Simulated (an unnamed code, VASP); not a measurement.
## Cross-check of AlGaN2 (GaN/AlN(10-10) interface) between VASP and the unnamed code

Aim: how closely do two programs agree when they are given the same cell, functional and k mesh? Of the first pair: The structure shown is the start of the unnamed-code relaxation below; VASP solves that cell, so the two are compared at the walk's first step.

Calculated with the unnamed code; plane waves, with VASP 6.6.1 beside it; PBEsol.

## (1) The starting structure

The cell holds 40 atoms: 10 Ga, 20 N and 10 Al. Cell: a = 3.189 Å, b = 5.185 Å, c = 27.014 Å, α = 90.0°, β = 90.0°, γ = 90.0°. The structure's axis is c.

Coordinates:

```xyz
40
Lattice="3.1890 0.0000 0.0000 0.0000 5.1850 0.0000 0.0000 0.0000 27.0137" Properties=species:S:1:pos:R:3 pbc="T T T"
Ga    0.0000    0.0007    0.0000
Ga    1.5945    2.5932    0.9170
Ga    1.5945    0.0007    2.7544
Ga    0.0000    2.5932    3.6713
Ga    0.0000    0.0007    5.5087
Ga    1.5945    2.5932    6.4257
Ga    1.5945    0.0007    8.2631
Ga    0.0000    2.5932    9.1801
Ga    0.0000    0.0007   11.0175
Ga    1.5945    2.5932   11.9344
N     0.0000    1.9541    0.0008
N     1.5945    4.5466    0.9162
N     1.5945    1.9541    2.7551
N     0.0000    4.5466    3.6706
N     0.0000    1.9541    5.5095
N     1.5945    4.5466    6.4249
N     1.5945    1.9541    8.2639
N     0.0000    4.5466    9.1793
N     0.0000    1.9541   11.0182
N     1.5945    4.5466   11.9337
N     1.5945    1.9658   13.7514
N     0.0000    4.5583   14.5921
N     0.0000    1.9658   16.3997
N     1.5945    4.5583   17.2404
N     1.5945    1.9658   19.0480
N     0.0000    4.5583   19.8887
N     0.0000    1.9658   21.6963
N     1.5945    4.5583   22.5371
N     1.5945    1.9658   24.3447
N     0.0000    4.5583   25.1854
Al    1.5945    0.0149   13.7365
Al    0.0000    2.6074   14.6070
Al    0.0000    0.0149   16.3848
Al    1.5945    2.6074   17.2553
Al    1.5945    0.0149   19.0331
Al    0.0000    2.6074   19.9036
Al    0.0000    0.0149   21.6814
Al    1.5945    2.6074   22.5520
Al    1.5945    0.0149   24.3298
Al    0.0000    2.6074   25.2003
```

## (2) the unnamed code: relaxation, PBEsol

The unnamed code runs on its default PAW (the set named soft_2) files.

The two programs are compared at the cell with which this relaxation starts, whose forces are those of its first step.

The input, input.yaml:

```yaml
crystal:
  lattice:
    - [3.189, 0.0, 0.0]
    - [0.0, 5.185, 0.0]
    - [0.0, 0.0, 27.0136683751]
  atoms:
    - { symbol: Ga, position: [0.0, 0.000130547, 0.0] }
    - { symbol: "N", position: [0.0, 0.376869453, 2.83691e-05] }
    - { symbol: Ga, position: [0.5, 0.500130547, 0.0339444347] }
    - { symbol: "N", position: [0.5, 0.876869453, 0.0339160656] }
    - { symbol: Ga, position: [0.5, 0.000130547, 0.10196188] }
    - { symbol: "N", position: [0.5, 0.376869453, 0.1019902491] }
    - { symbol: Ga, position: [0.0, 0.500130547, 0.1359063147] }
    - { symbol: "N", position: [0.0, 0.876869453, 0.1358779456] }
    - { symbol: Ga, position: [0.0, 0.000130547, 0.2039237601] }
    - { symbol: "N", position: [0.0, 0.376869453, 0.2039521292] }
    - { symbol: Ga, position: [0.5, 0.500130547, 0.2378681948] }
    - { symbol: "N", position: [0.5, 0.876869453, 0.2378398257] }
    - { symbol: Ga, position: [0.5, 0.000130547, 0.3058856401] }
    - { symbol: "N", position: [0.5, 0.376869453, 0.3059140092] }
    - { symbol: Ga, position: [0.0, 0.500130547, 0.3398300748] }
    - { symbol: "N", position: [0.0, 0.876869453, 0.3398017057] }
    - { symbol: Ga, position: [0.0, 0.000130547, 0.4078475202] }
    - { symbol: "N", position: [0.0, 0.376869453, 0.4078758893] }
    - { symbol: Ga, position: [0.5, 0.500130547, 0.4417919549] }
    - { symbol: "N", position: [0.5, 0.876869453, 0.4417635858] }
    - { symbol: Al, position: [0.5, 0.002875854, 0.5085001056] }
    - { symbol: "N", position: [0.5, 0.379124146, 0.5090519282] }
    - { symbol: Al, position: [0.0, 0.502875854, 0.5407259504] }
    - { symbol: "N", position: [0.0, 0.879124146, 0.5401741279] }
    - { symbol: Al, position: [0.0, 0.002875854, 0.6065365768] }
    - { symbol: "N", position: [0.0, 0.379124146, 0.6070883994] }
    - { symbol: Al, position: [0.5, 0.502875854, 0.6387624216] }
    - { symbol: "N", position: [0.5, 0.879124146, 0.6382105991] }
    - { symbol: Al, position: [0.5, 0.002875854, 0.7045730481] }
    - { symbol: "N", position: [0.5, 0.379124146, 0.7051248706] }
    - { symbol: Al, position: [0.0, 0.502875854, 0.7367988928] }
    - { symbol: "N", position: [0.0, 0.879124146, 0.7362470703] }
    - { symbol: Al, position: [0.0, 0.002875854, 0.8026095193] }
    - { symbol: "N", position: [0.0, 0.379124146, 0.8031613418] }
    - { symbol: Al, position: [0.5, 0.502875854, 0.8348353641] }
    - { symbol: "N", position: [0.5, 0.879124146, 0.8342835415] }
    - { symbol: Al, position: [0.5, 0.002875854, 0.9006459905] }
    - { symbol: "N", position: [0.5, 0.379124146, 0.901197813] }
    - { symbol: Al, position: [0.0, 0.502875854, 0.9328718353] }
    - { symbol: "N", position: [0.0, 0.879124146, 0.9323200127] }
hamiltonian:
  xc: pbesol
kpoints:
  mp_grid: { grid: [10, 6, 1] }
scf:
  occupations: { method: fermi_dirac, width: 0.01 }
  convergence: { dr2_threshold: 1.0e-09 }
output:
  eigenvalues: true
  write_potential: true
  write_density: true
  volumetric_format: npy
  elf: true
relax:
  cell: { fix: [a, b, alpha, beta, gamma] }
  f_tol: 0.01
  max_steps: 40
checkpoint:
  write: sol.run
  compress: false
  write_wavefunctions: false
```

Launch:

```bash
dft run input.yaml --threads 4 --pin off --max-ram 16384MiB --backend cpu --events-out ev --progress --plain --runs-dir out
```

Numbers of over 12 decimals in the logs are rounded to 6 here.

Output:

```text
Engine: dft, aarch64-unknown-linux-gnu
Pseudopotentials: kind: paw
Pseudopotential: Ga, paw, valence charge 13, recommended cutoff 420 eV (normal), Ga.paw
Pseudopotential: N, paw, valence charge 5, recommended cutoff 420 eV (normal), N.paw
Pseudopotential: Al, paw, valence charge 3, recommended cutoff 420 eV (normal), Al.paw
Functional definition: PBEsol
  exchange = pbesol_x
  correlation = pbesol_c
Crystal: 40 atoms, lattice volume = 446.670 Å³
Basis set: ecut = 420 eV, 8725 PW (Γ), exchange–correlation on 48×72×384 points (8 copies of the dense FFT grid, shifted against one another)
Bands: 170, of which v1, the nominal top of the filled ones, is band 130 counted from 1 (129 counted from 0)
Symmetry: 2 space group operations
Space group: Pm (ITA 6), of the structure as read, at distance tolerance 7.6e-5 Å
k-points: 24 of 60 (time reversal used)
Non-local potential: Ga, projectors of the file, l = 0: 2, l = 1: 2, l = 2: 3, l = 3: 1
Non-local potential: N, projectors of the file, l = 0: 2, l = 1: 2, l = 2: 1
Non-local potential: Al, projectors of the file, l = 0: 2, l = 1: 2, l = 2: 1
PAW form: soft (Blöchl's): semilocal exchange-correlation on the pseudo side does not see the compensation charge
PAW frozen core: Ga, regenerated for the run's functional, and the local potential with it (the file was generated under x = pbe(κ = 0.804, μ = 0.219515), c = pbe(β = 0.066725))
PAW frozen core: N, regenerated for the run's functional, and the local potential with it (the file was generated under x = pbe(κ = 0.804, μ = 0.219515), c = pbe(β = 0.066725))
PAW frozen core: Al, regenerated for the run's functional, and the local potential with it (the file was generated under x = pbe(κ = 0.804, μ = 0.219515), c = pbe(β = 0.066725))
PAW one-centre angular grid: Ga, 590 points (default); XC on 64 Gauss nodes
PAW one-centre angular grid: N, 110 points (default); XC on 64 Gauss nodes
PAW one-centre angular grid: Al, 110 points (default); XC on 64 Gauss nodes
Initial density: superposition of atomic densities (neutral atoms: chi_scale 0, normalization atom), corrected by the library's trained network
Initial wavefunctions: pseudopotential atomic-orbital guess
Functional: x = pbesol(κ = 0.804, μ = 0.123457), c = pbesol(β = 0.046)
SCF iter   1: F=—  HF=-50287.664167 eV  |F-HF|=—  |Δ(HF+E_count)|=         —  Δρ=1.15e-2  dr2=6.38e-1  ethr=1.77e-3  ⟨swp⟩=6.0  Hψ=16157  notcnv=0  defer=248
preconditioner: auto → Resta (q_TF=auto, 2.493 Å⁻¹)  ε∞=4.4  [insulator: Δε(μ)=2.208 eV  Ē_g=15.376 eV  σ=0.010 eV  W_gap=1.00  n_scr=122 (ndim 8)  ℏωp=28.3 eV  f_vac=0.000  D(μ)=0.00/eV (n_scr^D=0)  ε∞_Penn≈4.4]
SCF iter   2: F=—  HF=-50287.508686 eV  |F-HF|=—  |Δ(HF+E_count)|=   1.55e-1  Δρ=3.88e-3  dr2=1.10e-1  ethr=2.45e-4  ⟨swp⟩=2.5  Hψ=5948  notcnv=0  defer=799
SCF iter   3: F=—  HF=-50287.484897 eV  |F-HF|=—  |Δ(HF+E_count)|=   2.38e-2  Δρ=9.30e-4  dr2=1.66e-2  ethr=4.22e-5  ⟨swp⟩=2.4  Hψ=5109  notcnv=0  defer=799
SCF iter   4: F=—  HF=-50287.483259 eV  |F-HF|=—  |Δ(HF+E_count)|=   1.64e-3  Δρ=4.57e-4  dr2=7.37e-3  ethr=6.39e-6  ⟨swp⟩=2.4  Hψ=6243  notcnv=0  defer=797
SCF iter   5: F=—  HF=-50287.481710 eV  |F-HF|=—  |Δ(HF+E_count)|=   1.55e-3  Δρ=2.34e-4  dr2=1.98e-3  ethr=2.83e-6  ⟨swp⟩=2.7  Hψ=6164  notcnv=0  defer=797
SCF iter   6: F=—  HF=-50287.481300 eV  |F-HF|=—  |Δ(HF+E_count)|=   4.11e-4  Δρ=1.01e-4  dr2=1.15e-4  ethr=7.60e-7  ⟨swp⟩=2.5  Hψ=4549  notcnv=0  defer=799
SCF iter   7: F=—  HF=-50287.481284 eV  |F-HF|=—  |Δ(HF+E_count)|=   1.56e-5  Δρ=3.21e-5  dr2=6.46e-6  ethr=4.43e-8  ⟨swp⟩=2.5  Hψ=7207  notcnv=0  defer=793
SCF iter   8: F=—  HF=-50287.480689 eV  |F-HF|=—  |Δ(HF+E_count)|=   5.95e-4  Δρ=1.91e-5  dr2=1.18e-6  ethr=2.48e-9  ⟨swp⟩=2.0  Hψ=6449  notcnv=0  defer=793
SCF iter   9: F=—  HF=-50287.480688 eV  |F-HF|=—  |Δ(HF+E_count)|=   1.06e-6  Δρ=5.16e-6  dr2=1.54e-7  ethr=4.52e-10  ⟨swp⟩=2.0  Hψ=6387  notcnv=0  defer=793
SCF iter  10: F=—  HF=-50287.480688 eV  |F-HF|=—  |Δ(HF+E_count)|=   2.77e-8  Δρ=1.77e-6  dr2=1.58e-8  ethr=5.91e-11  ⟨swp⟩=2.0  Hψ=6256  notcnv=0  defer=793
SCF iter  11: F=—  HF=-50287.480688 eV  |F-HF|=—  |Δ(HF+E_count)|=   2.89e-9  Δρ=4.32e-7  dr2=1.29e-9  ethr=6.06e-12  ⟨swp⟩=2.0  Hψ=4633  notcnv=0  defer=793
SCF iter  12: F=-50287.480688 eV  HF=-50287.480688 eV  |F-HF|=8.73e-11  |Δ(HF+E_count)|=  1.02e-10  Δρ=1.36e-7  dr2=9.64e-11  ethr=1.00e-12  ⟨swp⟩=15.1  Hψ=25728  notcnv=0
SCF 1 converged in 12 iterations: F = -50287.480688 eV  dr2 = 9.64e-11
  greatest PAW one-centre occupation: 0.995 electrons in one spin orbital (limit 2), on the Ga atom at site 18 (counted from 0), in its partial waves of l = 2
[...]
k-point 1: bands = [... 126 lower, 7.9390, 8.0728, 8.1829, 8.2597, 11.2004, 11.7730, 12.1151, 12.6203, ... 36 higher]
  k-point 2: bands = [... 126 lower, 7.5998, 7.8400, 7.9985, 8.0498, 12.1369, 12.3466, 12.4220, 12.5449, ... 36 higher]
  k-point 23: bands = [... 126 lower, 6.7528, 6.7528, 6.8073, 6.8073, 12.7660, 12.7660, 12.7932, 12.7932, ... 36 higher]
--- Relaxed structure (5 steps of the walk, 5 accepted, 1 SCFs on fresh bases) ---
  F+E_penalty+E_count = -50287.52127736 eV   max|allowed force component| = 1.774e-3 eV/Å   (the final SCF, on the basis selected at the relaxed cell)
  cell:  # Å, volume = 446.5374 Å³
    - [3.189, 0.0, 0.0]
    - [0.0, 5.185, 0]
    - [0.0, 0, 27.005646]
  atoms:
    - { symbol: Ga, position: [0.0, 0.00377154, -0.000157904] }
    - { symbol: N, position: [0.0, 0.382585, -0.000724203] }
    - { symbol: Ga, position: [0.500000, 0.503894, 0.033664] }
    - { symbol: N, position: [0.500000, 0.881659, 0.033911] }
    - { symbol: Ga, position: [0.500000, 0.00513664, 0.101906] }
    - { symbol: N, position: [0.500000, 0.381903, 0.101789] }
    - { symbol: Ga, position: [0.0, 0.505163, 0.135722] }
    - { symbol: N, position: [0.0, 0.881890, 0.135807] }
    - { symbol: Ga, position: [0.0, 0.00516167, 0.203859] }
    - { symbol: N, position: [0.0, 0.381907, 0.203793] }
    - { symbol: Ga, position: [0.500000, 0.505161, 0.237723] }
    - { symbol: N, position: [0.500000, 0.881906, 0.237788] }
    - { symbol: Ga, position: [0.500000, 0.00516166, 0.305859] }
    - { symbol: N, position: [0.500000, 0.381889, 0.305775] }
    - { symbol: Ga, position: [0.0, 0.505135, 0.339677] }
    - { symbol: N, position: [0.0, 0.881902, 0.339793] }
    - { symbol: Ga, position: [0.0, 0.00389145, 0.407918] }
    - { symbol: N, position: [0.0, 0.381659, 0.407671] }
    - { symbol: Ga, position: [0.500000, 0.503769, 0.441740] }
    - { symbol: N, position: [0.500000, 0.882584, 0.442306] }
    - { symbol: Al, position: [0.500000, -0.000180715, 0.508640] }
    - { symbol: N, position: [0.500000, 0.373276, 0.509929] }
    - { symbol: Al, position: [0.0, 0.499198, 0.540950] }
    - { symbol: N, position: [0.0, 0.874120, 0.540088] }
    - { symbol: Al, position: [0.0, -0.00217033, 0.606539] }
    - { symbol: N, position: [0.0, 0.374031, 0.607260] }
    - { symbol: Al, position: [0.500000, 0.497777, 0.638910] }
    - { symbol: N, position: [0.500000, 0.874043, 0.638227] }
    - { symbol: Al, position: [0.500000, -0.00219869, 0.704626] }
    - { symbol: N, position: [0.500000, 0.374035, 0.705290] }
    - { symbol: Al, position: [0.0, 0.497802, 0.736956] }
    - { symbol: N, position: [0.0, 0.874035, 0.736292] }
    - { symbol: Al, position: [0.0, -0.00222163, 0.802673] }
    - { symbol: N, position: [0.0, 0.374044, 0.803355] }
    - { symbol: Al, position: [0.500000, 0.497832, 0.835043] }
    - { symbol: N, position: [0.500000, 0.874032, 0.834322] }
    - { symbol: Al, position: [0.500000, -0.000799752, 0.900632] }
    - { symbol: N, position: [0.500000, 0.374121, 0.901494] }
    - { symbol: Al, position: [0.0, 0.499822, 0.932942] }
    - { symbol: N, position: [0.0, 0.873276, 0.931653] }
```

Run time: 7.9 min. Hardware: 4 threads of Arm Neoverse V2, shared host; peak memory 2.6 GiB.

The column dr2 measures how far the density is from self-consistency, as an energy; F and HF (Harris–Foulkes) agree once it is small.

## (3) VASP: single point, PBEsol, start cell, pair 1

The same cell, functional, mesh and smearing now go to VASP, with its own data sets.

Lines of VASP's logs that name or quote its potential files are left out.

The input, INCAR:

```
SYSTEM = AlGaN2
PREC = Accurate
ENCUT = 520
EDIFF = 1E-06
NELM = 120
ISMEAR = -1
SIGMA = 0.01
LREAL = Auto
ALGO = Normal
GGA = PS
NBANDS = 160
LORBIT = 11
LWAVE = .FALSE.
LCHARG = .FALSE.
ISIF = 2
LASPH = .TRUE.
GGA_COMPAT = .FALSE.
EFERMI = MIDGAP
KPAR = 4
```

The input, POSCAR:

```
AlGaN2
1.0
    3.1890000000      0.0000000000      0.0000000000
    0.0000000000      5.1850000000      0.0000000000
    0.0000000000      0.0000000000     27.0136680000
Ga N Al
10 20 10
Direct
    0.0000000000      0.0001305689      0.0000000000
    0.5000000000      0.5001305689      0.0339444462
    0.5000000000      0.0001305689      0.1019618661
    0.0000000000      0.5001305689      0.1359063123
    0.0000000000      0.0001305689      0.2039237693
    0.5000000000      0.5001305689      0.2378682155
    0.5000000000      0.0001305689      0.3058856354
    0.0000000000      0.5001305689      0.3398300816
    0.0000000000      0.0001305689      0.4078475385
    0.5000000000      0.5001305689      0.4417919477
    0.0000000000      0.3768694311      0.0000283560
    0.5000000000      0.8768694311      0.0339160532
    0.5000000000      0.3768694311      0.1019902592
    0.0000000000      0.8768694311      0.1358779563
    0.0000000000      0.3768694311      0.2039521253
    0.5000000000      0.8768694311      0.2378398224
    0.5000000000      0.3768694311      0.3059140284
    0.0000000000      0.8768694311      0.3398017256
    0.0000000000      0.3768694311      0.4078758945
    0.5000000000      0.8768694311      0.4417635917
    0.5000000000      0.3791242044      0.5090519362
    0.0000000000      0.8791242044      0.5401741444
    0.0000000000      0.3791242044      0.6070884191
    0.5000000000      0.8791242044      0.6382105903
    0.5000000000      0.3791242044      0.7051248649
    0.0000000000      0.8791242044      0.7362470731
    0.0000000000      0.3791242044      0.8031613478
    0.5000000000      0.8791242044      0.8342835560
    0.5000000000      0.3791242044      0.9011978307
    0.0000000000      0.8791242044      0.9323200389
    0.5000000000      0.0028757956      0.5085001045
    0.0000000000      0.5028757956      0.5407259762
    0.0000000000      0.0028757956      0.6065365873
    0.5000000000      0.5028757956      0.6387624220
    0.5000000000      0.0028757956      0.7045730702
    0.0000000000      0.5028757956      0.7367989049
    0.0000000000      0.0028757956      0.8026095160
    0.5000000000      0.5028757956      0.8348353878
    0.5000000000      0.0028757956      0.9006459989
    0.0000000000      0.5028757956      0.9328718336
```

The input, KPOINTS:

```
Automatic mesh
0
Gamma
10 6 1
0 0 0
```

PAW data sets: Ga_d, N and Al (PBE family, release 64).

Launch:

```bash
mpirun -np 4 vasp_std
```

Output:

```text
[banner, memory and clock lines left out]
running    4 mpi-ranks, on    1 nodes
[...]
|                                                                             |
|               ----> ADVICE to this user running VASP <----                  |
|                                                                             |
|     You enforced a specific xc type in the INCAR file but a different       |
|     [... a line on the potential file left out ...]
|     I HOPE YOU KNOW WHAT YOU ARE DOING!                                     |
|                                                                             |

 LDA part: xc-table for (Slater+PW92), standard interpolation
 POSCAR, INCAR and KPOINTS ok, starting setup
[...]
entering main loop
       N       E                     dE             d eps       ncg     rms          rms(c)
DAV:   1     0.391653407259E+04    0.39165E+04   -0.99039E+04  8624   0.245E+03
DAV:   2     0.865652067745E+03   -0.30509E+04   -0.28291E+04  7688   0.761E+02
DAV:   3    -0.190017540779E+03   -0.10557E+04   -0.98811E+03 10216   0.281E+02
DAV:   4    -0.315546868841E+03   -0.12553E+03   -0.12318E+03  9320   0.106E+02
[...]
DAV:  16    -0.287332366597E+03    0.75207E-05   -0.27078E-05 12920   0.441E-02    0.140E-02
DAV:  17    -0.287332365181E+03    0.14161E-05   -0.22310E-05 10664   0.241E-02    0.386E-03
DAV:  18    -0.287332365610E+03   -0.42880E-06   -0.51167E-06  6848   0.125E-02
   1 F= -.28733237E+03 E0= -.28733237E+03  d E =0.000000E+00
```

From OUTCAR (step 3):

```text
  Total      -14.6138400    -20.3972622     -0.3594759      0.0000000     -0.0176375      0.0000000
  in kB      -52.4189229    -73.1636938     -1.2894174      0.0000000     -0.0632646      0.0000000
  external PRESSURE =     -42.2906780 kB  Pullay stress =       0.0000000 kB

 POSITION                                       TOTAL-FORCE (eV/Angst)
 -----------------------------------------------------------------------------------
      0.00000      0.00068      0.00000         0.000000      0.095366      0.289535
      1.59450      2.59318      0.91696         0.000000     -0.061181      0.062889
      1.59450      0.00068      2.75436         0.000000      0.011186      0.013405
      0.00000      2.59318      3.67133         0.000000     -0.010186     -0.004636
      0.00000      0.00068      5.50873         0.000000      0.002173      0.001435
      1.59450      2.59318      6.42569         0.000000      0.002348      0.000058
      1.59450      0.00068      8.26309         0.000000     -0.006633      0.002503
      0.00000      2.59318      9.18006         0.000000      0.008947     -0.014644
      0.00000      0.00068     11.01746         0.000000     -0.055768     -0.083503
      1.59450      2.59318     11.93442         0.000000      0.116325     -0.409210
      0.00000      1.95407      0.00077         0.000000      0.330160     -0.473194
      1.59450      4.54657      0.91620         0.000000      0.027406      0.014990
      1.59450      1.95407      2.75513         0.000000      0.011517      0.010341
      0.00000      4.54657      3.67056         0.000000      0.001111     -0.008751
[...]
-----------------------------------------------------------------------------------
    total drift:                                0.000000     -0.001265     -0.001169

  FREE ENERGIE OF THE ION-ELECTRON SYSTEM (eV)
  ---------------------------------------------------
  free  energy   TOTEN  =      -287.3323656097 eV

  energy  without entropy=     -287.3323656097  energy(sigma->0) =     -287.33236561

[... 3 further parts left out ...]
[key lines of the parts left out:]
E-fermi :   6.8628
```

The run ends at a pressure of -4.23 GPa, with forces up to 0.66 eV/Å.

## (4) Side by side

Known differences besides the potentials themselves: the cutoff is 420 eV in the unnamed code and 520 eV in VASP (PREC = Accurate, projectors in real space); the unnamed code makes its cores anew for this functional, VASP keeps those of its PBE data sets. Total energies have different zeros and are not compared.

Forces on 7 of the 40 atoms, those with the largest forces and the largest differences (eV/Å; atoms numbered as in POSCAR):

```tsv
atom	unnamed code x, y, z	VASP x, y, z
Ga1	0.000, 0.093, 0.291	0.000, 0.095, 0.290
Ga10	0.000, 0.116, -0.413	0.000, 0.116, -0.409
N11	0.000, 0.331, -0.481	0.000, 0.330, -0.473
N20	0.000, 0.312, 0.378	0.000, 0.310, 0.370
N21	0.000, -0.359, 0.562	0.000, -0.357, 0.552
N30	0.000, -0.329, -0.441	0.000, -0.328, -0.432
Al40	0.000, -0.086, 0.369	0.000, -0.090, 0.366
```

The forces differ by 2.3 meV/Å r.m.s., which is 1.8 % of the r.m.s. force of 0.124 eV/Å (both taken over all components).

## (5) the unnamed code: relaxation, PBEsol

This run makes the geometry at which the two programs are then compared.

The structure compared here is the end of the unnamed-code relaxation.

This is the run of step 2 again, met here at its other cell.

(Continued in part 2 of 2.)

[Lines on the potential files, build, host, timing and source positions are cut from VASP's logs without a mark.]

[Logs are printed without paths, hosts, clocks, repeated set-up lines and the standing remarks that a program may print on its own settings, such as how far it seeks lower states.]

[Hosts, paths, dates, database ids (printed as entryN), source tags and the programs' standing remarks are cut or masked in the printed files.]

[VASP runs that did not converge can be left out without a line of their own.]
